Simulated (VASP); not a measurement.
# LiH12ClO6 in VASP: notebook, part 3 of 3

VASP 6.6.1. Earlier steps stand in the parts before.

## Step 6: Single point, PBEsol

INCAR reads:

```
PREC = Accurate
ENCUT = 650
EDIFF = 1E-6
ISMEAR = -1
SIGMA = 0.05
LREAL = False
LASPH = True
NELM = 120
ALGO = Normal
ISIF = 2
LWAVE = False
LCHARG = False
GGA = PS
NBANDS = 45
GGA_COMPAT = False
```

KPOINTS reads:

```
Automatic mesh
0
Gamma
  1 1 1
```

POSCAR reads:

```
LiH12ClO6
1.0
    6.2692210000      0.0000000000      0.0000000000
    0.0000000000      6.2692210000      0.0000000000
    0.0000000000      0.0000000000      6.2692210000
O H Li Cl
6 12 1 1
Direct
    0.7615619229      0.0931056666      0.6044770156
    0.1903107260      0.7673202141      0.5024228688
   -0.0069386611      0.9626395369      0.2057831428
    0.5169860817      0.2402531351      0.1881254465
    0.8582406012      0.4828829611      0.7175692163
    0.2163905212      0.2949170240      0.8760099540
    0.6652660673      0.1325523538      0.4872056672
    0.6845029071     -0.0085337556      0.7062440453
    0.2997182585      0.8672209833      0.5539763234
    0.1094075325      0.8332295193      0.3829024372
    0.0667228034      1.0147193726      0.0787817179
   -0.1419474605      0.9017707304      0.1467646459
    0.6478316844      0.3229109326      0.1761622377
    0.5386474651      0.0880970698      0.1260762701
    0.7476048460      0.5791628657      0.7806552042
    0.7888380390      0.3537760114      0.6723801889
    0.0861351035      0.3027648890      0.9628947520
    0.3270103255      0.2927636464      0.9909684154
    0.1690162143      0.5257112487      0.6767826497
    0.5688266533      0.8055546295     -0.0215337759
```

Potentials or basis: VASP PAW PBE potentials, release 64 (O, H, Li_sv, Cl).

Run with:

```console
$ cat potpaw_PBE.64/O/POTCAR potpaw_PBE.64/H/POTCAR potpaw_PBE.64/Li_sv/POTCAR potpaw_PBE.64/Cl/POTCAR > POTCAR
$ mpirun -np 1 vasp_gam > vasp.out
```

OUTCAR:

```text
PREC = Accurate
   ENCUT = 650
   EDIFF = 1E-6
   ISMEAR = -1
   LREAL = False
   LASPH = True
   NELM = 120
   ISIF = 2
   GGA = PS

 ion  position               nearest neighbor table
   1  0.762  0.093  0.604-   7 0.98   8 1.02
   2  0.190  0.767  0.502-   9 0.98  10 0.99  19 1.87
   3  0.993  0.963  0.206-  11 0.98  12 1.00
   4  0.517  0.240  0.188-  13 0.97  14 1.04
   5  0.858  0.483  0.718-  16 0.96  15 1.00  19 1.98
   6  0.216  0.295  0.876-  17 0.98  18 1.00  19 1.93
   7  0.665  0.133  0.487-   1 0.98
   8  0.685  0.991  0.706-   1 1.02
   9  0.300  0.867  0.554-   2 0.98
  10  0.109  0.833  0.383-   2 0.99
  11  0.067  0.015  0.079-   3 0.98
  12  0.858  0.902  0.147-   3 1.00
  13  0.648  0.323  0.176-   4 0.97
  14  0.539  0.088  0.126-   4 1.04
  15  0.748  0.579  0.781-   5 1.00
  16  0.789  0.354  0.672-   5 0.96
  17  0.086  0.303  0.963-   6 0.98
  18  0.327  0.293  0.991-   6 1.00
  19  0.169  0.526  0.677-   2 1.87   6 1.93   5 1.98
  20  0.569  0.806  0.978-

  LATTYP: Found a simple cubic cell.
 ALAT       =     6.2692210000

  Lattice vectors:

 A1 = (   6.2692210000,   0.0000000000,   0.0000000000)
 A2 = (   0.0000000000,   6.2692210000,   0.0000000000)
 A3 = (   0.0000000000,   0.0000000000,   6.2692210000)

Analysis of symmetry for initial positions (statically):
=====================================================================
 Subroutine PRICEL returns:
 Original cell was already a primitive cell.

 Routine SETGRP: Setting up the symmetry group for a
 simple cubic supercell.

 Subroutine GETGRP returns: Found  1 space group operations
 (whereof  1 operations were pure point group operations)
 out of a pool of 48 trial point group operations.

The static configuration has the point symmetry C_1 .

Analysis of symmetry for dynamics (positions and initial velocities):
=====================================================================
 Subroutine PRICEL returns:
 Original cell was already a primitive cell.

 Routine SETGRP: Setting up the symmetry group for a
 simple cubic supercell.

 Subroutine GETGRP returns: Found  1 space group operations
 (whereof  1 operations were pure point group operations)
 out of a pool of 48 trial point group operations.

The dynamic configuration has the point symmetry C_1 .

 Subroutine INISYM returns: Found  1 space group operations
 (whereof  1 operations are pure point group operations),
 and found     1 'primitive' translations

----------------------------------------------------------------------------------------

                                     Primitive cell

  volume of cell :     246.4000

  direct lattice vectors                    reciprocal lattice vectors
     6.269221000  0.000000000  0.000000000     0.159509451  0.000000000  0.000000000
     0.000000000  6.269221000  0.000000000     0.000000000  0.159509451  0.000000000
     0.000000000  0.000000000  6.269221000     0.000000000  0.000000000  0.159509451

  length of vectors
     6.269221000  6.269221000  6.269221000     0.159509451  0.159509451  0.159509451

  position of ions in fractional coordinates (direct lattice)
     0.761561923  0.093105667  0.604477016
     0.190310726  0.767320214  0.502422869
     0.993061339  0.962639537  0.205783143
     0.516986082  0.240253135  0.188125447
     0.858240601  0.482882961  0.717569216
     0.216390521  0.294917024  0.876009954
[... 12 lines left out ...]
     0.169016214  0.525711249  0.676782650
     0.568826653  0.805554630  0.978466224

  ion indices of the primitive-cell ions
   primitive index   ion index
                 1           1
                 2           2
                 3           3
                 4           4
                 5           5
                 6           6
[... 12 lines left out ...]
                19          19
                20          20

----------------------------------------------------------------------------------------

 KPOINTS: Automatic mesh

Automatic generation of k-mesh.
 Grid dimensions read from file:
 generate k-points for:    1    1    1

 Generating k-lattice:

  Cartesian coordinates                     Fractional coordinates (reciprocal lattice)
     0.159509451  0.000000000  0.000000000     1.000000000  0.000000000  0.000000000
     0.000000000  0.159509451  0.000000000     0.000000000  1.000000000  0.000000000
     0.000000000  0.000000000  0.159509451     0.000000000  0.000000000  1.000000000

  Length of vectors
     0.159509451  0.159509451  0.159509451

  Shift w.r.t. Gamma in fractional coordinates (k-lattice)
     0.000000000  0.000000000  0.000000000

 Subroutine IBZKPT returns following result:
 ===========================================

 Found      1 irreducible k-points:

 Following reciprocal coordinates:
            Coordinates               Weight
  0.000000  0.000000  0.000000      1.000000
   k-points           NKPTS =      1   k-points in BZ     NKDIM =      1   number of bands    NBANDS=     45
   number of dos      NEDOS =    301   number of ions     NIONS =     20
   total plane-waves  NPLWV = 157464
   dimension x,y,z NGX =    54 NGY =   54 NGZ =   54
   dimension x,y,z NGXF=   108 NGYF=  108 NGZF=  108
   ions per type =               6  12   1   1
   NGX,Y,Z   is equivalent  to a cutoff of  14.32, 14.32, 14.32 a.u.
   NGXF,Y,Z  is equivalent  to a cutoff of  28.64, 28.64, 28.64 a.u.
 SYSTEM =  unknown system
   PREC   = accura    normal or accurate (medium, high low for compatibility)
   ISTART =      0    job   : 0-new  1-cont  2-samecut
   ICHARG =      2    charge: 1-file 2-atom 10-const
   ISPIN  =      1    spin polarized calculation?
   LNONCOLLINEAR =      F non collinear calculations
   LSORBIT =      F    spin-orbit coupling
   LASPH  =      T    aspherical Exc in radial PAW
   ENCUT  =  650.0 eV  47.77 Ry    6.91 a.u.  13.03 13.03 13.03*2*pi/ulx,y,z
   NELM   =    120;   NELMIN=  2; NELMDL= -5     # of ELM steps
   EDIFF  = 0.1E-05   stopping-criterion for ELM
   LREAL  =      F    real-space projection
   EDIFFG = 0.1E-04   stopping-criterion for IOM
   NSW    =      0    number of steps for IOM
   IBRION =     -1    ionic relax: 0-MD 1-quasi-New 2-CG
   NFREE  =      0    steps in history (QN), initial steepest desc. (CG)
   ISIF   =      2    stress and relaxation
   ISYM   =      2    0-nonsym 1-usesym 2-fastsym
   POTIM  = 0.5000    time-step for ionic-motion
   TEBEG  =    0.0;   TEEND  =   0.0 temperature during run
   PSTRESS=    0.0 pullay stress
   NELECT =      58.0000    total number of electrons
   NUPDOWN=      -1.0000    fix difference up-down
   EMIN   =  10.00;   EMAX   =-10.00  energy-range for DOS
   EFERMI =   0.00;   METHOD = LEGACY
   ISMEAR =    -1;   SIGMA  =   0.05  broadening in eV -4-tet -1-fermi 0-gaus
   EFERMI_NEDOS =   21; number of points for ismear=-14 and -15
   IALGO  =     38    algorithm
   IMIX   =      4    mixing-type and parameters
     AMIX     =   0.40;   BMIX     =  1.00
     AMIX_MAG =   1.60;   BMIX_MAG =  1.00
  volume/ion in A,a.u.               =      12.32        83.14
  Fermi-wavevector in a.u.,A,eV,Ry     =   1.010812  1.910159 13.901641  1.021742
  Thomas-Fermi vector in A             =   2.143824
   LORBIT       =      0    0 simple, 1 ext, 2 COOP (PROOUT), +10 PAW based schemes
   GGA     = PS    functional components
   LHFCALC =     F    Hartree Fock is set to
   AEXX    =    0.0000 exact exchange contribution
   IVDW    =     0    specifies the selected vdW correction
   LEPSILON=     F    determine dielectric tensor
   LRPA    =     F    only Hartree local field effects (RPA)
 non-spin polarized calculation
  energy-cutoff  :      650.00
  volume of cell :      246.40
 maximum number of plane-waves:      4586
 NGX is ok and might be reduce to    54
   NGX = 27   NGY = 27   NGZ = 27

 number of electron      58.0000004 magnetization

 Free energy of the ion-electron system (eV)
  ---------------------------------------------------
  ext. energy  EPLUGINS =         0.00000000
  ---------------------------------------------------
  free energy    TOTEN  =       -95.80645426 eV

  energy without entropy =      -95.80645426  energy(sigma->0) =      -95.80645426

 E-fermi :  -2.2175     XC(G=0):  -6.5636

 val. band max:       -3.4573715068   @ k =   0.0000   0.0000   0.0000
 cond. band min:       0.9872679161   @ k =   0.0000   0.0000   0.0000
 fundamental gap:      4.4446394229
 Fermi energy:        -2.2175315441

 k-point     1 :       0.0000    0.0000    0.0000
  band No.  band energies     occupation
      1     -45.3988      2.00000
      2     -22.4579      2.00000
      3     -22.2570      2.00000
      4     -21.9180      2.00000
      5     -21.7684      2.00000
      6     -21.3996      2.00000
[... 33 lines left out ...]
     40       6.7283      0.00000
     41       6.9865      0.00000
 [bands above 41 left out]

------------------------ aborting loop because EDIFF is reached ----------------------------------------

  FORCE on cell =-STRESS in cart. coord.  units (eV):
  Direction    XX          YY          ZZ          XY          YZ          ZX
  --------------------------------------------------------------------------------------
  -------------------------------------------------------------------------------------
  Total       -0.4531970     -0.4943479     -2.0145562     -0.0472040      0.3702875      0.4119244
  in kB       -2.9468420     -3.2144197    -13.0993345     -0.3069368      2.4077364      2.6784736
  external PRESSURE =      -6.4201987 kB  Pullay stress =       0.0000000 kB

 VOLUME and BASIS-vectors are now :
 -----------------------------------------------------------------------------
  energy-cutoff  :      650.00
  volume of cell :      246.40
      direct lattice vectors                 reciprocal lattice vectors
     6.269221000  0.000000000  0.000000000     0.159509451  0.000000000  0.000000000
     0.000000000  6.269221000  0.000000000     0.000000000  0.159509451  0.000000000
     0.000000000  0.000000000  6.269221000     0.000000000  0.000000000  0.159509451

 POSITION                                       TOTAL-FORCE (eV/Angst)
 -----------------------------------------------------------------------------------
      4.77440      0.58370      3.78960        -0.739846     -0.438265      0.548096
      1.19310      4.81050      3.14980         1.029056     -0.470508      1.033579
      6.22572      6.03500      1.29010        -0.558948      0.209994     -0.558270
      3.24110      1.50620      1.17940        -0.392093     -1.150766      0.006507
      5.38050      3.02730      4.49860         0.235176      1.919669      0.788255
      1.35660      1.84890      5.49190        -0.077564     -0.042364      0.802896
[... 12 lines left out ...]
      1.05960      3.29580      4.24290        -0.530435      0.050544     -0.027297
      3.56610      5.05020      6.13422         0.154249      0.054972     -0.359500
 -----------------------------------------------------------------------------------
    total drift:                               -0.000712      0.000718     -0.000941

  FREE ENERGIE OF THE ION-ELECTRON SYSTEM (eV)
  ---------------------------------------------------
  free  energy   TOTEN  =       -95.8064542633 eV

  energy  without entropy=      -95.8064542633  energy(sigma->0) =      -95.80645426
```

Wall time 75 s (1 thread of Intel Xeon 8481C, shared host); peak memory 0.38 GiB.

What came out:

```
Free energy   : -95.8065 eV
Pressure      : -0.6 GPa
Largest force : 2.088 eV/Å
```

Forces in eV/Å, atoms in the order of the input:
```
O   -0.740 -0.438  0.548
O    1.029 -0.471  1.034
O   -0.559  0.210 -0.558
O   -0.392 -1.151  0.007
O    0.235  1.920  0.788
O   -0.078 -0.042  0.803
H   -0.143 -0.422  0.007
H    0.388  0.782 -0.676
H   -0.507 -0.133 -0.357
H   -0.075  0.458 -0.245
H    0.328 -0.225 -0.069
H    0.079 -0.026  0.104
H    0.067 -0.120 -0.270
H    0.244  1.108  0.320
H    0.531 -0.163 -0.162
H   -0.422 -1.640 -0.213
H   -0.133  0.232 -0.590
H    0.524  0.016 -0.082
Li  -0.530  0.051 -0.027
Cl   0.154  0.055 -0.359
```

Caveat: the k points lie up to 1.00 Å⁻¹ apart, too coarse for converged energies, forces and pressures; the PAW data sets were made with another functional, which shifts forces and pressure a little.

## Step 7: Single point, PBEsol

INCAR reads:

```
SYSTEM = LiH12ClO6
PREC = Accurate
ENCUT = 650
EDIFF = 1E-6
ISMEAR = -1
SIGMA = 0.05
LREAL = .False.
LASPH = .True.
NELM = 120
ALGO = Normal
ISIF = 2
LWAVE = .False.
LCHARG = .False.
GGA = PS
NBANDS = 45
GGA_COMPAT = .False.
```

KPOINTS reads:

```
Automatic mesh
0
Gamma
  1 1 1
  0 0 0
```

POSCAR reads:

```
LiH12ClO6
1.0
    6.2692210000      0.0000000000      0.0000000000
    0.0000000000      6.2692210000      0.0000000000
    0.0000000000      0.0000000000      6.2692210000
O H Li Cl
6 12 1 1
Direct
    0.6941851308      0.0586835270      0.5873457005
    0.1893696202      0.7707177654      0.5579959615
    0.0462736917      0.9197633964      0.1938039830
    0.5095688922      0.2489144983      0.1807242080
    0.8262589563      0.4239920717      0.7126084724
    0.2442568223      0.2955550618      0.8617657601
    0.8237227560      0.0020417210      0.5185492743
    0.6606721952     -0.0346454528      0.7141397631
    0.3320189223      0.8289068131      0.5881272968
    0.1461904119      0.8098294828      0.4164791766
    0.1543891976      0.9729597984      0.0883363340
   -0.0835829523      0.8974320733      0.1098860608
    0.6470341371      0.3091931198      0.2359304290
    0.5297149359      0.0988639577      0.1776616265
    0.7292134063      0.5308155511      0.7996846817
    0.7551336920      0.2855857211      0.6763200723
    0.1249916058      0.2974691752      0.9650800315
    0.3684189790      0.2885525969      0.9680469073
    0.1016553731      0.4933946339      0.6897667190
    0.6181948284      0.7814208496     -0.0233840855
```

Run with:

```console
$ cat potpaw_PBE.64/O/POTCAR potpaw_PBE.64/H/POTCAR potpaw_PBE.64/Li_sv/POTCAR potpaw_PBE.64/Cl/POTCAR > POTCAR
$ mpirun -np 1 vasp_gam > vasp.out
```

Wall time 34 s (1 thread of Intel Xeon (Emerald Rapids), shared host); peak memory 0.39 GiB.

The run converged. Its results:

| Property | Result |
| --- | --- |
| Free energy | -95.8275 eV |
| Pressure | -0.7 GPa |
| Largest force | 2.317 eV/Å |

Forces on the atoms (eV/Å):
```
O    0.013 -0.242 -0.210
O    0.727 -0.893  1.986
O    1.181  0.908 -0.619
O    0.686  1.961  0.370
O   -0.957  1.731  1.207
O   -0.019 -0.183  1.333
H   -0.282 -0.060  0.331
H    0.341 -0.032 -0.106
H   -0.461 -0.076 -0.197
H   -0.299  0.564 -1.533
H   -0.713 -0.490  0.757
H   -0.668 -0.417 -0.291
H   -1.235 -0.349 -0.446
H    0.431 -1.782  0.001
H    0.982 -1.307 -1.013
H   -0.249 -0.126 -0.007
H    0.089 -0.093 -0.474
H   -0.095  0.293 -0.530
Li   0.530  0.534 -0.386
Cl  -0.001  0.058 -0.173
```

Stress tensor (GPa, compression positive):
```
-1.60  0.03  1.18
 0.03  0.32 -0.78
 1.18 -0.78 -0.84
```

Levels at points of the mesh, in eV from the Fermi level:
| k point | band 27 | band 28 | band 29 | band 30 | band 31 | band 32 |
| --- | --- | --- | --- | --- | --- | --- |
| (0.00, 0.00, 0.00) | -1.44 | -1.28 | -1.22 | 3.19 | 6.00 | 6.26 |

Caveat: the k points lie up to 1.00 Å⁻¹ apart, too coarse for converged energies, forces and pressures; the atoms stand as in a frame of molecular dynamics; the PAW data sets were made with another functional, which shifts forces and pressure a little.

## Step 8: The runs side by side

| task | cell | cutoff (eV) | pressure (GPa) | largest force (eV/Å) |
| --- | --- | --- | --- | --- |
| single point | as given, atomic positions A | 650 | -1.5 | 2.40 |
| molecular dynamics | as given, atomic positions B | 550 | - | - |
| molecular dynamics | as given, atomic positions C | 550 | - | - |
| single point | as given, atomic positions D | 650 | 0.0 | 2.79 |
| single point | as given, atomic positions E | 650 | -0.6 | 2.09 |
| single point | as given, atomic positions F | 650 | -0.7 | 2.32 |

Alike in all rows: level PBEsol; potentials or basis VASP PAW PBE potentials, release 64 (O, H, Li_sv, Cl); no spin polarisation; k mesh 1 × 1 × 1; smearing fermi-dirac 0.05 eV.

Caveats: all runs use coarse meshes; the PAW data sets were made with another functional, which shifts forces and pressure a little; the cutoff is under 1.25 times the usual one of these potentials, so pressure, stress and relaxed cells hold a basis-set (Pulay) error (at least some runs); the atoms stand as in a frame of molecular dynamics (at least some runs).

Total energies depend on the potentials used, so only differences within one code and one set of settings carry meaning.
